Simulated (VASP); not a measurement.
Output of a VASP run:

File OUTCAR:
```
 ion  position               nearest neighbor table
   1  0.000  0.000  0.000-   5 2.19   6 2.19   7 2.19   8 2.19
   2  0.750  0.250  0.500-   8 2.19   6 2.19   7 2.19   5 2.19
   3  0.500  0.500  0.000-   5 2.21   6 2.21   8 2.21   7 2.21
   4  0.250  0.750  0.500-   8 2.21   5 2.21   7 2.21   6 2.21
   5  0.875  0.877  0.502-   1 2.19   2 2.19   4 2.21   3 2.21
   6  0.123  0.625  0.998-   1 2.19   2 2.19   4 2.21   3 2.21
   7  0.375  0.373  0.498-   1 2.19   2 2.19   3 2.21   4 2.21
   8  0.627  0.125  0.002-   2 2.19   1 2.19   3 2.21   4 2.21
  LATTYP: Found a body centered tetragonal cell.
 ALAT       =     5.1031346684
 C/A-ratio  =     1.9749954681
 Subroutine PRICEL returns:
 Original cell was already a primitive cell.
 Subroutine GETGRP returns: Found  8 space group operations
The static configuration has the point symmetry S_4 .
 The point group associated with its full space group is D_2d.
The dynamic configuration has the point symmetry S_4 .
 Subroutine INISYM returns: Found  8 space group operations
 Subroutine IBZKPT returns following result:
 Found     30 irreducible k-points:

 Following reciprocal coordinates:
            Coordinates               Weight
  0.000000  0.000000  0.000000      1.000000
  0.166667 -0.000000  0.000000      8.000000
  0.333333 -0.000000  0.000000      8.000000
  0.500000 -0.000000  0.000000      4.000000
  0.166667  0.166667  0.000000      8.000000
  0.333333  0.166667  0.000000     16.000000
  0.500000  0.166667  0.000000     16.000000
 -0.333333  0.166667 -0.000000     16.000000
 -0.166667  0.166667  0.000000      4.000000
  0.333333  0.333333  0.000000      8.000000
  0.500000  0.333333  0.000000     16.000000
 -0.333333  0.333333  0.000000      4.000000
  0.500000  0.500000  0.000000      2.000000
  0.166667  0.166667  0.166667      8.000000
  0.333333  0.166667  0.166667      8.000000
 -0.166667  0.166667  0.166667      4.000000
  0.333333  0.333333  0.166667      4.000000
 -0.333333  0.333333  0.166667      8.000000
 -0.166667  0.333333  0.166667      8.000000
  0.500000  0.500000  0.166667      4.000000
 -0.333333  0.500000  0.166667     16.000000
 -0.166667  0.500000  0.166667      8.000000
 -0.333333 -0.333333  0.166667      8.000000
 -0.166667 -0.333333  0.166667      8.000000
 -0.166667 -0.166667  0.166667      2.000000
 -0.333333  0.333333  0.333333      4.000000
  0.500000  0.500000  0.333333      4.000000
 -0.333333  0.500000  0.333333      8.000000
 -0.333333 -0.333333  0.333333      2.000000
  0.500000  0.500000  0.500000      1.000000
   k-points           NKPTS =     30   k-points in BZ     NKDIM =     30   number of bands    NBANDS=     43
   number of dos      NEDOS =    301   number of ions     NIONS =      8
   total plane-waves  NPLWV = 110592
   dimension x,y,z NGX =    48 NGY =   48 NGZ =   48
   dimension x,y,z NGXF=    96 NGYF=   96 NGZF=   96
   ions per type =               2   2   4
   PREC   = accura    normal or accurate (medium, high low for compatibility)
   ISTART =      0    job   : 0-new  1-cont  2-samecut
   ICHARG =      2    charge: 1-file 2-atom 10-const
   ISPIN  =      1    spin polarized calculation?
   LNONCOLLINEAR =      F non collinear calculations
   LSORBIT =      F    spin-orbit coupling
   INIWAV =      1    electr: 0-lowe 1-rand  2-diag
   ENCUT  =  500.0 eV  36.75 Ry    6.06 a.u.  11.30 11.30 11.30*2*pi/ulx,y,z
   NELM   =    100;   NELMIN=  2; NELMDL= -5     # of ELM steps
   EDIFF  = 0.1E-05   stopping-criterion for ELM
   LREAL  =      F    real-space projection
   NLSPLINE    = F    spline interpolate recip. space projectors
   LMAXMIX     =    4 max onsite mixed and CHGCAR
   VOSKOWN=      0    Vosko Wilk Nusair interpolation
   EDIFFG = -.2E-01   stopping-criterion for IOM
   NSW    =     40    number of steps for IOM
   NBLOCK =      1;   KBLOCK =     40    inner block; outer block
   IBRION =      2    ionic relax: 0-MD 1-quasi-New 2-CG
   NFREE  =      1    steps in history (QN), initial steepest desc. (CG)
   ISIF   =      3    stress and relaxation
...
```

### OSZICAR
```
...
DAV:   2    -0.377005065274E+02    0.12848E-02   -0.47484E-03  3061   0.144E+00    0.118E-01
DAV:   3    -0.377002597251E+02    0.24680E-03   -0.27016E-04  3478   0.283E-01    0.583E-02
DAV:   4    -0.377001791890E+02    0.80536E-04   -0.12891E-04  3414   0.965E-02    0.169E-02
DAV:   5    -0.377001773642E+02    0.18249E-05   -0.10105E-05  2974   0.349E-02    0.124E-02
DAV:   6    -0.377001761222E+02    0.12420E-05   -0.40964E-06  2148   0.188E-02    0.297E-03
DAV:   7    -0.377001761407E+02   -0.18506E-07   -0.46590E-07  1401   0.955E-03
   4 F= -.14384026E+02 E0= -.14384026E+02  d E =-.219025E+00
       N       E                     dE             d eps       ncg     rms          rms(c)
DAV:   1    -0.376762023778E+02    0.23974E-01   -0.10654E-02  3237   0.169E+00    0.190E-01
DAV:   2    -0.376755763181E+02    0.62606E-03   -0.23117E-03  3061   0.101E+00    0.822E-02
DAV:   3    -0.376754567186E+02    0.11960E-03   -0.13151E-04  3475   0.198E-01    0.406E-02
DAV:   4    -0.376754177581E+02    0.38961E-04   -0.63138E-05  3403   0.671E-02    0.118E-02
DAV:   5    -0.376754168512E+02    0.90692E-06   -0.47618E-06  2640   0.244E-02
   5 F= -.14383956E+02 E0= -.14383956E+02  d E =-.218955E+00
       N       E                     dE             d eps       ncg     rms          rms(c)
DAV:   1    -0.377844098241E+02   -0.10899E+00   -0.19989E-01  3458   0.683E+00    0.762E-01
DAV:   2    -0.377751159062E+02    0.92939E-02   -0.37791E-02  3042   0.386E+00    0.310E-01
DAV:   3    -0.377735065662E+02    0.16093E-02   -0.37078E-03  3561   0.792E-01    0.155E-01
DAV:   4    -0.377729318443E+02    0.57472E-03   -0.80164E-04  3429   0.224E-01    0.453E-02
DAV:   5    -0.377729106694E+02    0.21175E-04   -0.74956E-05  3224   0.893E-02    0.286E-02
DAV:   6    -0.377729051294E+02    0.55400E-05   -0.22875E-05  2993   0.352E-02    0.934E-03
DAV:   7    -0.377729050561E+02    0.73320E-07   -0.11291E-06  1812   0.176E-02
   6 F= -.14384009E+02 E0= -.14384009E+02  d E =-.524830E-04
       N       E                     dE             d eps       ncg     rms          rms(c)
DAV:   1    -0.377265235533E+02    0.46382E-01   -0.52430E-02  3450   0.347E+00    0.392E-01
DAV:   2    -0.377240680577E+02    0.24555E-02   -0.10097E-02  3053   0.202E+00    0.159E-01
DAV:   3    -0.377236417581E+02    0.42630E-03   -0.97284E-04  3553   0.420E-01    0.796E-02
DAV:   4    -0.377234884914E+02    0.15327E-03   -0.21666E-04  3349   0.115E-01    0.236E-02
DAV:   5    -0.377234831719E+02    0.53194E-05   -0.21014E-05  3216   0.460E-02    0.151E-02
DAV:   6    -0.377234816629E+02    0.15090E-05   -0.60953E-06  2577   0.182E-02    0.502E-03
DAV:   7    -0.377234816332E+02    0.29744E-07   -0.30295E-07  1455   0.941E-03
   7 F= -.14384562E+02 E0= -.14384562E+02  d E =-.605681E-03
       N       E                     dE             d eps       ncg     rms          rms(c)
DAV:   1    -0.376910555890E+02    0.32426E-01   -0.46680E-02  3202   0.235E+00    0.286E-01
DAV:   2    -0.376899139200E+02    0.11417E-02   -0.72160E-03  3164   0.146E+00    0.143E-01
DAV:   3    -0.376896985117E+02    0.21541E-03   -0.72017E-04  3264   0.370E-01    0.708E-02
DAV:   4    -0.376896173998E+02    0.81112E-04   -0.21057E-04  3482   0.119E-01    0.220E-02
DAV:   5    -0.376896142983E+02    0.31015E-05   -0.24542E-05  3213   0.517E-02    0.137E-02
DAV:   6    -0.376896135177E+02    0.78067E-06   -0.50834E-06  2501   0.184E-02
   8 F= -.14384958E+02 E0= -.14384958E+02  d E =-.395625E-03
```

### OUTCAR
```
------------------------ aborting loop because EDIFF is reached ----------------------------------------
  FORCE on cell =-STRESS in cart. coord.  units (eV):
  Direction    XX          YY          ZZ          XY          YZ          ZX
  --------------------------------------------------------------------------------------
  Total       23.3302703     23.3302703     23.3439703      0.0000000     -0.0000000      0.0000000
  in kB      300.3297335    300.3297335    300.5060920      0.0000000     -0.0000000      0.0000000
  external PRESSURE =       0.3885196 kB  Pullay stress =     300.0000000 kB
  volume of cell :      124.46
      direct lattice vectors                 reciprocal lattice vectors
    -2.507172805  2.507172805  4.949980578     0.000000000  0.199427817  0.101010497
     2.507172805 -2.507172805  4.949980578     0.199427817  0.000000000  0.101010497
     2.507172805  2.507172805 -4.949980578     0.199427817  0.199427817  0.000000000
  FREE ENERGIE OF THE ION-ELECTRON SYSTEM (eV)
  ---------------------------------------------------
  free  energy   TOTEN  =       -37.6896135177 eV

  energy  without entropy=      -37.6896135177  energy(sigma->0) =      -37.68961352
  enthalpy is  TOTEN    =       -14.3849575951 eV   P V=       23.3046559226

 reached required accuracy - stopping structural energy minimisation
```
(Selected blocks of OUTCAR.)

**POSCAR**
```
ZnGeP2
1
   -2.5515673342     2.5515673342     5.0393339215
    2.5515673342    -2.5515673342     5.0393339215
    2.5515673342     2.5515673342    -5.0393339215
Zn Ge P
2 2 4
Direct
  0.0000000000   0.0000000000   0.0000000000
  0.7500000000   0.2500000000   0.5000000000
  0.5000000000   0.5000000000   0.0000000000
  0.2500000000   0.7500000000   0.5000000000
  0.8750000000   0.8773631272   0.5023631272
  0.1226368728   0.6250000000   0.9976368728
  0.3750000000   0.3726368728   0.4976368728
  0.6273631272   0.1250000000   0.0023631272
```

Question: Write an INCAR and KPOINTS that could have produced this output.

Answer: One answer among several that fit: the input of the run itself, LDA (Ceperley-Alder, Perdew-Zunger), plane waves, VASP's LDA PAW potentials (set 64).

### INCAR
```
ALGO = Normal
EDIFF = 1E-6
EDIFFG = -0.02
ENCUT = 500
IBRION = 2
ISIF = 3
ISMEAR = 0
LASPH = T
LCHARG = F
LMAXMIX = 4
LREAL = F
LWAVE = F
NELM = 100
NSW = 40
PREC = Accurate
PSTRESS = 300
SIGMA = 0.05
SYSTEM = ZnGeP2
```

**KPOINTS**
```
Regular mesh
0
Gamma
  6 6 6
0 0 0
```

POTCAR, in this order: Zn Ge_d P (LDA.64 set). Program: vasp_std.

Energy and stress use the plane-wave basis of the starting cell.

The compound is ZnGeP2 in the chalcopyrite structure. This run relaxes it under an external pressure of 30 GPa. Symmetry was kept, so distortions that lower it aren't found.
